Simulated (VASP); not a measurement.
Input:

```
AlB2
1.0
    1.50275    -2.60283     0.00000
    1.50275     2.60283     0.00000
    0.00000     0.00000     3.28940
Al B
1 2
Cartesian
  0.00000   0.00000   0.00000
  1.50275   0.86761   1.64470
  1.50275  -0.86761   1.64470
```

Calculation: optB86b-vdW, VASP's PBE PAW potentials (set 64) (plane waves; VASP). Settings: 520 eV cut-off, 13×13×10 Γ-centred mesh, tetrahedra with Blöchl corrections, potentials Al B.

The cores are frozen, which limits the accuracy of field gradients.

Q: Give the principal components of the electric field gradient (V/Å²) and the asymmetry η at each nucleus.

A: 
```
atom   Vxx   Vyy   Vzz     η
----  ----  ----  ----  ----
Al1   -0.3  -0.3   0.6  0.00
B2    -6.3  -6.3  12.6  0.00
B3    -6.3  -6.3  12.6  0.00
```

The compound is AlB2 in the AlB2 type structure. It was relaxed first.
